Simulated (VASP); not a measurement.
Here is the system:

```yaml
crystal:
  lattice:
    - [0.00000, 1.78159, 1.78159]
    - [1.78159, 0.00000, 1.78159]
    - [1.78159, 1.78159, 0.00000]
  atoms:
    - { symbol: C, position: [0.00000, 0.00000, 0.00000] }
    - { symbol: C, position: [0.25000, 0.25000, 0.25000] }
```

These are r2SCAN meta-GGA, VASP's PBE PAW potentials (set 64) (plane waves; VASP) values and carry that method's errors. Settings: 600 eV cut-off, 12×12×12 Γ-centred mesh, Gaussian smearing of 0.050 eV, potentials C.

Each row applies one change to this cell, which was relaxed at other settings and keeps the small stress of the first row; at a fixed cut-off the stress holds a Pulay part, so it need not integrate to ΔE exactly. Stress is in GPa, positive when the cell is compressed; gaps are those on the k-mesh, and 0.00 means metallic.

```tsv
change	ΔE (meV/atom)	σxx	σyy	σzz	largest shear component, with its sign (GPa)	largest force (eV/Å)	gap (eV)
none	0.0	-0.76	-0.76	-0.76	0.00	0.000	4.35
atom 1 (C) moved by 0.100 Å along z	95.7	3.51	3.51	1.18	3.35	3.785	2.53
isotropic strain of +0.5 %	1.8	-7.29	-7.29	-7.29	0.00	0.000	4.32
uniaxial strain of +0.5 % along y	0.5	-1.33	-6.26	-1.33	0.00	0.000	4.27
atom 2 (C) moved by 0.100 Å along y	95.7	3.51	1.18	3.51	-3.35	3.785	2.53
atom 2 (C) moved by 0.200 Å along z	(withheld)	(withheld)	(withheld)	(withheld)	(withheld)	(withheld)	(withheld)
shear strain γ_yz = +3.0 %	(withheld)	(withheld)	(withheld)	(withheld)	(withheld)	(withheld)	(withheld)
isotropic strain of -0.5 %	1.9	6.19	6.19	6.19	0.00	0.000	4.39
atom 1 (C) moved by -0.075 Å along y	54.1	1.66	0.32	1.66	-2.52	2.867	3.02
```

Task: Some entries are withheld; supply them.

Result: 
- shear strain γ_yz = +3.0 %, ΔE (meV/atom): 9.4
- shear strain γ_yz = +3.0 %, σxx: -0.65
- shear strain γ_yz = +3.0 %, σyy: -0.07
- shear strain γ_yz = +3.0 %, σzz: -0.07
- shear strain γ_yz = +3.0 %, largest shear component, with its sign (GPa): -17.67
- shear strain γ_yz = +3.0 %, largest force (eV/Å): 0.074
- shear strain γ_yz = +3.0 %, gap (eV): 4.25
- atom 2 (C) moved by 0.200 Å along z, ΔE (meV/atom): 369.6
- atom 2 (C) moved by 0.200 Å along z, σxx: 15.79
- atom 2 (C) moved by 0.200 Å along z, σyy: 15.79
- atom 2 (C) moved by 0.200 Å along z, σzz: 7.87
- atom 2 (C) moved by 0.200 Å along z, largest shear component, with its sign (GPa): -6.34
- atom 2 (C) moved by 0.200 Å along z, largest force (eV/Å): 7.032
- atom 2 (C) moved by 0.200 Å along z, gap (eV): 0.05

Failed runs are left out, and for metals the shear rows, which the mesh's noise covers.

The compound is C in the diamond structure.
